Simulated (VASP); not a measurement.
# HfZr2Ti3Sn10 in VASP: notebook, part 2 of 2

VASP 6.6.1.

### 3 Single point, PBE

File INCAR:

```
PREC     = Accurate       # precision mode
ENCUT    = 400            # plane-wave cutoff, eV
EDIFF    = 1E-6           # SCF threshold, eV
ISMEAR   = -1             # smearing method
SIGMA    = 0.0991         # smearing width, eV
LREAL    = Auto         
LASPH    = T              # aspherical terms in the spheres
NELM     = 120            # most SCF steps
ALGO     = Normal         # electronic algorithm
ISIF     = 2              # what is computed and relaxed
LWAVE    = F              # write WAVECAR
LCHARG   = T              # write CHGCAR
GGA      = PE             # functional
LELF     = T              # ELF
LVHAR    = T            
NBANDS   = 119            # bands
ISYM     = -1           
GGA_COMPAT= F
```

File KPOINTS:

```
explicit points
1
Reciprocal
  0.25000000   0.25000000   0.25000000 1
```

File POSCAR:

```
HfZr2Ti3Sn10
1.0
    7.7603250000     -0.1942420000      0.3043740000
   -0.1942420000      7.2869820000      0.1685830000
    0.3043740000      0.1685830000      7.2631360000
Sn Ti Zr Hf
10 3 2 1
Direct
    0.4391296875      0.2709139732      0.8092701073
    0.2922317534      0.4256567830      0.4458003753
    0.6920813657      0.7088794522      0.3660064195
    0.3680316319      0.6611088785      1.0819519312
    0.7510431701      0.0588325971      0.5803375856
    0.7613785029      0.3352988345      0.1688136497
    0.3862365234      0.0027290912      0.2574370859
    0.0267961266      0.7912186277      0.0596740782
    0.1070718567      0.0906721165      0.7580999906
    0.9117264052      0.4335213651      0.5525893849
    0.0719608962      0.8636669057      0.4526353928
    0.2204548119      0.5713897435      0.7590789557
    0.4004389724      0.8535431017      0.6671244944
    0.1126271107      0.2231928203      0.1290334809
    0.7127870766      0.6550208033      0.8177478398
    0.6916805895      1.0165902981      0.9932627683
```

Potentials or basis: VASP PAW PBE potentials, release 64 (Sn_d, Ti_sv, Zr_sv, Hf_pv).

Command:

```
$ cat potpaw_PBE.64/Sn_d/POTCAR potpaw_PBE.64/Ti_sv/POTCAR potpaw_PBE.64/Zr_sv/POTCAR potpaw_PBE.64/Hf_pv/POTCAR > POTCAR
$ mpirun -np 1 vasp_std > vasp.out
```

OUTCAR:

```text
PREC = Accurate
   ENCUT = 400
   EDIFF = 1E-6
   ISMEAR = -1
   LREAL = Auto
   LASPH = T
   NELM = 120
   ISIF = 2
   GGA = PE
   ISYM = -1

 ion  position               nearest neighbor table
   1  0.439  0.271  0.809-  12 2.87   9 2.89  16 3.11   2 3.15  13 3.27  14 3.29   5 3.32  15 3.44
                             4 3.58   7 3.71
   2  0.292  0.426  0.446-  12 2.59  10 3.00   4 3.09   1 3.15  14 3.17   9 3.44   7 3.52   3 3.63

   3  0.692  0.709  0.366-  10 3.04   5 3.08   6 3.18  11 3.23  13 3.27   8 3.30  15 3.31   7 3.39
                             4 3.40  16 3.44   2 3.63
   4  0.368  0.661  0.082-  12 2.78   7 2.85   8 2.87   2 3.09  15 3.17  13 3.25   3 3.40  16 3.52
                             1 3.58  14 3.66
   5  0.751  0.059  0.580-  10 2.94  16 3.00  11 3.03  13 3.05   3 3.08   9 3.15   1 3.32  15 3.33
                             6 3.52
   6  0.761  0.335  0.169-  16 2.75  14 2.88   3 3.18  10 3.21  15 3.44   5 3.52   7 3.69
   7  0.386  0.003  0.257-  11 2.84   4 2.85  14 2.92  16 2.93  13 3.14   3 3.39   2 3.52   8 3.56
                             6 3.69   1 3.71
   8  0.027  0.791  0.060-   4 2.87  11 2.97   9 3.03  12 3.11  16 3.21  14 3.26  15 3.26   3 3.30
                             7 3.56
   9  0.107  0.091  0.758-  11 2.85   1 2.89  14 2.91  13 2.98   8 3.03   5 3.15  10 3.35   2 3.44
                            16 3.53
  10  0.912  0.434  0.553-   5 2.94  15 2.96   2 3.00   3 3.04  12 3.08   6 3.21   9 3.35  14 3.76

  11  0.072  0.864  0.453-   7 2.84   9 2.85   8 2.97   5 3.03   3 3.23
  12  0.220  0.571  0.759-  13 2.46   2 2.59   4 2.78   1 2.87  10 3.08   8 3.11
  13  0.400  0.854  0.667-  12 2.46   9 2.98   5 3.05  15 3.13   7 3.14   4 3.25   1 3.27   3 3.27

  14  0.113  0.223  0.129-   6 2.88   9 2.91   7 2.92   2 3.17   8 3.26   1 3.29   4 3.66  16 3.75
                            10 3.76
  15  0.713  0.655  0.818-  10 2.96  16 2.99  13 3.13   4 3.17   8 3.26   3 3.31   5 3.33   1 3.44
                             6 3.44
  16  0.692  0.017  0.993-   6 2.75   7 2.93  15 2.99   5 3.00   1 3.11   8 3.21   3 3.44   4 3.52
                             9 3.53  14 3.75

IMPORTANT INFORMATION: All symmetrisations will be switched off!
NOSYMM: (Re-)initialisation of all symmetry stuff for point group C_1.

----------------------------------------------------------------------------------------
[... 110 lines left out ...]
 non-spin polarized calculation
  energy-cutoff  :      400.00
  volume of cell :      409.54
 maximum number of plane-waves:      7455
 NGX is ok and might be reduce to    50
   NGX = 25   NGY = 23   NGZ = 23

 number of electron     209.9999978 magnetization

 Free energy of the ion-electron system (eV)
  ---------------------------------------------------
  ext. energy  EPLUGINS =         0.00000000
  ---------------------------------------------------
  free energy    TOTEN  =       -86.28360910 eV

  energy without entropy =      -85.71812778  energy(sigma->0) =      -86.00086844

 E-fermi :   7.5231     XC(G=0): -10.3844

 val. band max:        7.4507015736   @ k =   0.2500   0.2500   0.2500
 cond. band min:       7.5929729394   @ k =   0.2500   0.2500   0.2500
 fundamental gap:      0.1422713659
 Fermi energy:         7.5230946342

 k-point     1 :       0.2500    0.2500    0.2500
  band No.  band energies     occupation
      1     -49.7694      2.00000
      2     -49.3671      2.00000
      3     -49.1268      2.00000
      4     -41.8457      2.00000
      5     -41.7527      2.00000
      6     -26.0823      2.00000
[... 109 lines left out ...]
    116       8.9126      0.00000
    117       8.9882      0.00000
 [bands above 117 left out]

------------------------ aborting loop because EDIFF is reached ----------------------------------------

  FORCE on cell =-STRESS in cart. coord.  units (eV):
  Direction    XX          YY          ZZ          XY          YZ          ZX
  --------------------------------------------------------------------------------------
  -------------------------------------------------------------------------------------
  Total       -2.0230337     -1.8295179     -2.3175429     -1.3849646      3.8278102      2.3563565
  in kB       -7.9144662     -7.1573980     -9.0666381     -5.4182267     14.9750711      9.2184840
  external PRESSURE =      -8.0461675 kB  Pullay stress =       0.0000000 kB

 VOLUME and BASIS-vectors are now :
 -----------------------------------------------------------------------------
  energy-cutoff  :      400.00
  volume of cell :      409.54
      direct lattice vectors                 reciprocal lattice vectors
     7.760325000 -0.194242000  0.304374000     0.129165499  0.003570183 -0.005495765
    -0.194242000  7.286982000  0.168583000     0.003570183  0.137403434 -0.003338854
     0.304374000  0.168583000  7.263136000    -0.005495765 -0.003338854  0.137989381

 POSITION                                       TOTAL-FORCE (eV/Angst)
 -----------------------------------------------------------------------------------
      3.60149      2.02528      6.05717         0.706888     -0.040076      0.830092
      2.32082      3.12014      3.39861         0.347649     -0.209820     -1.695958
      5.34448      5.09286      2.98851        -0.169618      0.148277     -0.085112
      2.75257      4.75982      0.81870         0.727274     -0.591669     -0.377743
      5.99355      0.38066      4.45359         0.014757     -0.686351     -0.204625
      5.89480      2.32388      1.51439         0.064208      0.908649      0.342786
[... 8 lines left out ...]
      5.65313      4.77253      6.26679         0.144558     -0.165210      0.136018
      5.66677      0.15399      7.42753        -0.552586     -0.570839     -0.368905
 -----------------------------------------------------------------------------------
    total drift:                                0.007588      0.001386      0.003387

  FREE ENERGIE OF THE ION-ELECTRON SYSTEM (eV)
  ---------------------------------------------------
  free  energy   TOTEN  =       -86.2836090981 eV

  energy  without entropy=      -85.7181277783  energy(sigma->0) =      -86.00086844
```

OSZICAR:

```text
N       E                     dE             d eps       ncg     rms          rms(c)
DAV:   1     0.291422934614E+04    0.29142E+04   -0.84932E+04   238   0.222E+03
DAV:   2     0.483974433942E+03   -0.24303E+04   -0.23963E+04   246   0.695E+02
DAV:   3    -0.181592934291E+02   -0.50213E+03   -0.48482E+03   261   0.267E+02
[... 15 lines left out ...]
DAV:  19    -0.862836671906E+02    0.66150E-03   -0.17468E-03   308   0.144E-01    0.919E-02
DAV:  20    -0.862836066807E+02    0.60510E-04   -0.63971E-04   324   0.566E-02    0.232E-02
DAV:  21    -0.862836102292E+02   -0.35485E-05   -0.28199E-05   284   0.297E-02    0.156E-02
DAV:  22    -0.862836090093E+02    0.12199E-05   -0.47419E-06   212   0.102E-02    0.633E-03
DAV:  23    -0.862836090981E+02   -0.88839E-07   -0.78646E-07   148   0.598E-03
   1 F= -.86283609E+02 E0= -.86000868E+02  d E =-.565481E+00
```

Run time: 83 s. Hardware: 1 thread of Intel Xeon Platinum 8488C (Sapphire Rapids), shared host; peak memory 0.36 GiB.

What came out:

```
Free energy   : -86.2836 eV
Pressure      : -0.8 GPa
Largest force : 2.113 eV/Å
```

Forces in eV/Å, atoms in the order of the input:
```
Sn   0.707 -0.040  0.830
Sn   0.348 -0.210 -1.696
Sn  -0.170  0.148 -0.085
Sn   0.727 -0.592 -0.378
Sn   0.015 -0.686 -0.205
Sn   0.064  0.909  0.343
Sn   0.329  0.494  0.940
Sn  -1.098  0.176 -0.443
Sn  -0.421 -0.365 -0.287
Sn   0.306  0.284 -0.382
Ti   0.375 -0.331  0.009
Ti  -1.246 -0.702  1.556
Ti   0.295  1.107 -0.326
Zr   0.178  0.544  0.357
Zr   0.145 -0.165  0.136
Hf  -0.553 -0.571 -0.369
```

Stress tensor (GPa, compression positive):
```
-0.79 -0.54  0.92
-0.54 -0.72  1.50
 0.92  1.50 -0.91
```

Levels at points of the mesh, in eV from the Fermi level:
```
           k point  band 103  band 104  band 105  band 106  band 107  band 108
(0.25, 0.25, 0.25)     -0.24     -0.15     -0.07      0.07      0.14      0.31
```

Caveat: the atoms stand as in a frame of molecular dynamics; spin-orbit coupling is left out, which moves the levels of the heavy elements.

### 4 Single point, PBE

File INCAR:

```
ALGO = Normal
EDIFF = 1E-6
ENCUT = 400
GGA = PE
GGA_COMPAT = False
ISIF = 2
ISMEAR = -1
ISYM = -1
LASPH = True
LCHARG = False
LREAL = Auto
LWAVE = False
NBANDS = 119
NELM = 120
PREC = Accurate
SIGMA = 0.0991
```

KPOINTS is that of step 3.

File POSCAR:

```
HfZr2Ti3Sn10
1.0
    7.7603250000     -0.1942420000      0.3043740000
   -0.1942420000      7.2869820000      0.1685830000
    0.3043740000      0.1685830000      7.2631360000
Sn Ti Zr Hf
10 3 2 1
Direct
    0.4775751201      0.2616149644      0.7975039590
    0.2973614690      0.3962004166      0.4188962241
    0.6909929075      0.6917134031      0.3639971225
    0.3797444600      0.6586916627      1.0985273363
    0.7578550177      0.0312022328      0.6245360779
    0.7567339714      0.3288246574      0.1818223708
    0.4198209886      0.0176477071      0.2606451680
    0.0332025081      0.8085770496      0.0630782179
    0.0784688892      0.0828551054      0.7403551507
    0.8960978276      0.4573775367      0.5273957479
    0.0668333077      0.8529767249      0.4335774937
    0.1969407162      0.5293392004      0.7813773246
    0.3696246946      0.8718565237      0.6373290635
    0.1335291515      0.2284084934      0.1289299015
    0.7143485110      0.6592748602      0.7947862125
    0.7167143684      1.0140720298      0.9887735099
```

Command:

```
$ cat potpaw_PBE.64/Sn_d/POTCAR potpaw_PBE.64/Ti_sv/POTCAR potpaw_PBE.64/Zr_sv/POTCAR potpaw_PBE.64/Hf_pv/POTCAR > POTCAR
$ mpirun -np 1 vasp_std > vasp.out
```

Run time: 88 s. Hardware: 1 thread of Intel Xeon Platinum 8488C (Sapphire Rapids), shared host; peak memory 0.36 GiB.

Results (log left out):

```
Free energy   : -85.0908 eV
Pressure      : 0.2 GPa
Largest force : 3.249 eV/Å
```

Forces in eV/Å, atoms in the order of the input:
```
Sn  -0.781  0.306  0.591
Sn  -0.048  0.833  1.115
Sn  -1.119  1.321 -0.469
Sn   0.129 -0.203 -1.111
Sn  -0.784 -0.120 -3.151
Sn   0.557  0.523  0.009
Sn  -0.318  0.158  0.654
Sn  -0.441 -0.483 -1.174
Sn   1.585  0.722  0.936
Sn   1.853 -1.382  0.224
Ti   0.601  0.028  0.315
Ti  -0.088 -0.164 -0.163
Ti   0.713 -0.592  0.730
Zr  -0.614  0.109 -1.075
Zr  -0.337 -0.506  1.086
Hf  -0.909 -0.550  1.484
```

Stress tensor (GPa, compression positive):
```
-1.54 -1.26  1.80
-1.26 -0.11  0.32
 1.80  0.32  2.21
```

Levels at points of the mesh, in eV from the Fermi level:
| k point | band 101 | band 102 | band 103 | band 104 | band 105 | band 106 | band 107 | band 108 | band 109 | band 110 |
| --- | --- | --- | --- | --- | --- | --- | --- | --- | --- | --- |
| (0.25, 0.25, 0.25) | -0.58 | -0.37 | -0.28 | -0.18 | -0.03 | 0.03 | 0.19 | 0.28 | 0.36 | 0.53 |

Caveat: the atoms stand as in a frame of molecular dynamics; spin-orbit coupling is left out, which moves the levels of the heavy elements.

### 5 Molecular dynamics, PBE

File INCAR:

```
  ALGO = Normal
  EDIFF = 1E-5
  ENCUT = 350
  GGA = PE
  GGA_COMPAT = F
  IBRION = 0
  ISIF = 2
  ISMEAR = -1
  ISYM = -1
  LANGEVIN_GAMMA = 30 30 30 30
  LASPH = T
  LCHARG = F
  LREAL = Auto
  LWAVE = F
  MAXMIX = 40
  MDALGO = 3
  NBANDS = 119
  NELM = 120
  NELMIN = 4
  NSW = 40
  POTIM = 3.0
  PREC = Normal
  RANDOM_SEED = 28877 0 0
  SIGMA = 0.0991
  TEBEG = 1150.0
  TEEND = 1150.0
```

KPOINTS is that of step 4.

File POSCAR:

```
HfZr2Ti3Sn10
1.0
    7.7603250000     -0.1942420000      0.3043740000
   -0.1942420000      7.2869820000      0.1685830000
    0.3043740000      0.1685830000      7.2631360000
Sn Ti Zr Hf
10 3 2 1
Direct
    0.4484740755      0.2853962080      0.7901235751
    0.3161380295      0.4694950455      0.4371239193
    0.6592289032      0.7405538403      0.3242494232
    0.3835030812      0.6441601060      0.9844597177
    0.7678680791      0.0454529313      0.5438726572
    0.7163813183      0.3845637818      0.1804045191
    0.3642464748      0.0246109783      0.2768504439
    0.0360705035      0.8281664173      0.0684929115
    0.1510844056      0.0935149237      0.7862094348
    0.9228121658      0.4126539071      0.5047421254
    0.0771549721      0.8295399215      0.5108347740
    0.1046746559      0.5488074830      0.7844316042
    0.4116880178      0.8847665911      0.7250179762
    0.0985547186      0.2777159743      0.1666064736
    0.7347298966      0.6597158094      0.8076017515
    0.6732730290      0.9917604445      0.9777977950
```

Command:

```
$ cat potpaw_PBE.64/Sn_d/POTCAR potpaw_PBE.64/Ti_sv/POTCAR potpaw_PBE.64/Zr_sv/POTCAR potpaw_PBE.64/Hf_pv/POTCAR > POTCAR
$ mpirun -np 1 vasp_std > vasp.out
```

It took 11 min on 1 thread of Intel Xeon Platinum 8488C (Sapphire Rapids), shared host; peak memory 0.28 GiB.

Step by step:
| step | potential energy change (eV) | largest force (eV/Å) | pressure (GPa) | volume (Å³) | temperature (K) |
| --- | --- | --- | --- | --- | --- |
| 1 | 0.0000 | 3.3774 | -0.45 | 409.54 | 1122 |
| 2 | 0.0536 | 3.4556 | -0.33 | 409.54 | 1081 |
| 3 | 0.0834 | 3.5260 | -0.21 | 409.54 | 1076 |
| 4 | 0.1251 | 3.6706 | -0.12 | 409.54 | 1117 |
| 5 | 0.1306 | 3.7130 | -0.07 | 409.54 | 1108 |
| 6 | 0.0798 | 3.6598 | -0.12 | 409.54 | 1010 |
| 7 | -0.0144 | 3.5451 | -0.22 | 409.54 | 969 |
| 8 | -0.1480 | 3.3662 | -0.38 | 409.54 | 1048 |
| 9 | -0.2867 | 3.1797 | -0.57 | 409.54 | 1080 |
| 10 | -0.4429 | 3.0055 | -0.78 | 409.54 | 1044 |
| 11 | -0.5963 | 2.8001 | -0.98 | 409.54 | 1117 |
| 12 | -0.7347 | 2.5730 | -1.14 | 409.54 | 1214 |
| 13 | -0.8858 | 2.3215 | -1.33 | 409.54 | 1260 |
| 14 | -0.9929 | 2.1275 | -1.44 | 409.54 | 1397 |
| 15 | -1.0616 | 1.9049 | -1.52 | 409.54 | 1406 |
| 16 | -1.1028 | 1.7453 | -1.58 | 409.54 | 1303 |
| 17 | -1.1394 | 1.7285 | -1.60 | 409.54 | 1162 |
| 18 | -1.1735 | 1.7365 | -1.58 | 409.54 | 1013 |
| 19 | -1.1949 | 1.8965 | -1.58 | 409.54 | 958 |
| 20 | -1.2092 | 2.0576 | -1.53 | 409.54 | 931 |
| 21 | -1.2119 | 2.1331 | -1.45 | 409.54 | 1015 |
| 22 | -1.2290 | 2.2286 | -1.37 | 409.54 | 1143 |
| 23 | -1.1924 | 2.4057 | -1.25 | 409.54 | 1217 |
| 24 | -1.1603 | 2.4796 | -1.10 | 409.54 | 1152 |
| 25 | -1.1356 | 2.5482 | -0.97 | 409.54 | 1021 |
| 26 | -1.1137 | 2.5912 | -0.81 | 409.54 | 1143 |
| 27 | -1.1037 | 2.6288 | -0.64 | 409.54 | 1256 |
| 28 | -1.1244 | 2.4804 | -0.53 | 409.54 | 1166 |
| 29 | -1.1519 | 2.2333 | -0.44 | 409.54 | 1167 |
| 30 | -1.1562 | 1.9656 | -0.32 | 409.54 | 1188 |
| 31 | -1.1483 | 1.6448 | -0.17 | 409.54 | 1095 |
| 32 | -1.1234 | 1.6516 | -0.03 | 409.54 | 1085 |
| 33 | -1.0710 | 1.7447 | 0.17 | 409.54 | 943 |
| 34 | -1.0326 | 1.8005 | 0.30 | 409.54 | 875 |
| 35 | -1.0053 | 1.8443 | 0.40 | 409.54 | 933 |
| 36 | -0.9863 | 1.8948 | 0.48 | 409.54 | 975 |
| 37 | -0.9431 | 2.0430 | 0.57 | 409.54 | 991 |
| 38 | -0.9517 | 2.1458 | 0.59 | 409.54 | 1100 |
| 39 | -0.9613 | 2.2535 | 0.60 | 409.54 | 1232 |
| 40 | -1.0013 | 2.3622 | 0.55 | 409.54 | 1289 |

Caveat: spin-orbit coupling is left out, which moves the levels of the heavy elements.

### 6 The runs side by side

| task | cell | cutoff (eV) | pressure (GPa) | largest force (eV/Å) |
| --- | --- | --- | --- | --- |
| single point | as given, atomic positions A | 400 | -1.1 | 2.33 |
| single point | as given, atomic positions B | 400 | -0.8 | 2.11 |
| single point | as given, atomic positions C | 400 | 0.2 | 3.25 |
| molecular dynamics | as given, atomic positions D | 350 | - | - |

Alike in all rows: level PBE; potentials or basis VASP PAW PBE potentials, release 64 (Sn_d, Ti_sv, Zr_sv, Hf_pv); no spin polarisation; k mesh 1 × 1 × 1, shifted; smearing fermi-dirac 0.0991 eV.

Caveats: spin-orbit coupling is left out, which moves the levels of the heavy elements; the atoms stand as in a frame of molecular dynamics (at least some runs).

Total energies depend on the potentials used, so only differences within one code and one set of settings carry meaning.
